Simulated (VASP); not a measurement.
Computed with RPBE GGA, VASP's PBE PAW potentials (set 64) (plane waves; VASP).

A VASP calculation is set up with these files.

### KPOINTS
```
k-points along high-symmetry lines
10
Line-mode
Reciprocal
  0.000000   0.000000   0.000000 ! GAMMA
  0.000000   0.500000   0.000000 ! M

  0.000000   0.500000   0.000000 ! M
 -0.333333   0.666667   0.000000 ! K

 -0.333333   0.666667   0.000000 ! K
  0.000000   0.000000   0.000000 ! GAMMA

  0.000000   0.000000   0.000000 ! GAMMA
  0.000000   0.000000   0.500000 ! A

  0.000000   0.000000   0.500000 ! A
  0.000000   0.500000   0.500000 ! L

  0.000000   0.500000   0.500000 ! L
 -0.333333   0.666667   0.500000 ! H

 -0.333333   0.666667   0.500000 ! H
  0.000000   0.000000   0.500000 ! A

  0.000000   0.500000   0.500000 ! L
  0.000000   0.500000   0.000000 ! M

 -0.333333   0.666667   0.500000 ! H
 -0.333333   0.666667   0.000000 ! K
```

File POSCAR:
```
MgB2
1
    1.5496971326    -2.6841536678     0.0000000000
    1.5496971326     2.6841536678    -0.0000000000
    0.0000000000    -0.0000000000     3.5365726290
Mg B
1 2
Direct
  1.0000000000   1.0000000000   0.0000000000
  0.3333330000   0.6666670000   0.5000000000
  0.6666670000   0.3333330000   0.5000000000
```

**INCAR**
```
SYSTEM  =  MgB2
PREC  =  Accurate; ENCUT  =  520; LREAL  =  .FALSE.
LASPH  =  .TRUE.; ICHARG  =  11
EDIFF  =  1E-7; NELM  =  100; ALGO  =  Normal
ISMEAR  =  0; SIGMA  =  0.05
GGA  =  RP
LWAVE  =  .FALSE.; LCHARG  =  .FALSE.; LORBIT  =  11
```

POTCAR, in this order: Mg B (PBE.64 set). Program: vasp_std. Read from the step before: CHGCAR.

Output

OSZICAR:
```
       N       E                     dE             d eps       ncg     rms          rms(c)
DAV:   1     0.577442471810E+01    0.57744E+01   -0.37388E+03  1512   0.824E+02
DAV:   2    -0.134184580716E+02   -0.19193E+02   -0.18479E+02  2200   0.977E+01
DAV:   3    -0.136438206364E+02   -0.22536E+00   -0.22343E+00  1736   0.130E+01
DAV:   4    -0.136443788112E+02   -0.55817E-03   -0.55816E-03  2280   0.564E-01
DAV:   5    -0.136443797978E+02   -0.98658E-06   -0.98620E-06  1824   0.160E-02
DAV:   6    -0.136443798068E+02   -0.90615E-08   -0.87259E-08  2240   0.108E-03
   1 F= -.13644380E+02 E0= -.13643328E+02  d E =-.210393E-02
```

File OUTCAR:
```
 val. band max:        5.7899920146   @ k =   0.0000   0.0000   0.2222

 cond. band min:       5.8183470614   @ k =  -0.1481   0.5741   0.0000



 k-point     1 :       0.0000    0.0000    0.0000
  band No.  band energies     occupation
      1      -7.0976      2.00000
      2       2.3795      2.00000
      3       5.6434      1.99999
      4       5.6435      1.99999
      5       6.9356      0.00000
      6      11.5303      0.00000
      7      11.5303      0.00000
      8      13.1539      0.00000

 k-point     2 :       0.0000    0.0556    0.0000
  band No.  band energies     occupation
      1      -7.0445      2.00000
      2       2.4315      2.00000
      3       5.3566      2.00000
      4       5.5115      2.00000
      5       6.9828      0.00000
      6      11.4988      0.00000
      7      11.7700      0.00000
      8      13.2822      0.00000

 k-point     3 :       0.0000    0.1111    0.0000
  band No.  band energies     occupation
      1      -6.8851      2.00000
      2       2.5870      2.00000
      3       4.6058      2.00000
      4       5.1738      2.00000
      5       7.1293      0.00000
      6      11.3271      0.00000
      7      12.4290      0.00000
      8      13.6729      0.00000

 k-point     4 :       0.0000    0.1667    0.0000
  band No.  band energies     occupation
      1      -6.6205      2.00000
      2       2.8442      2.00000
      3       3.5931      2.00000
      4       4.7410      2.00000
      5       7.3737      0.00000
      6      11.0220      0.00000
      7      13.3902      0.00000
      8      13.5948      0.00000

 k-point     5 :       0.0000    0.2222    0.0000
  band No.  band energies     occupation
      1      -6.2519      2.00000
      2       2.4684      2.00000
      3       3.2000      2.00000
      4       4.2994      2.00000
      5       7.7056      0.00000
      6      10.6828      0.00000
      7      12.5946      0.00000
      8      14.4787      0.00000
...
```

The density is held fixed in this step, so its total energy and stress have no physical meaning. The occupations and the printed band edges come from the k-points on the lines alone, so the small gap between these edges isn't real: MgB2 is a metal, with holes in the boron σ bands at Γ that the occupations above miss. The Fermi level should be taken from a self-consistent run on a uniform mesh.

The compound is MgB2 in the AlB2 type structure. It was relaxed first.
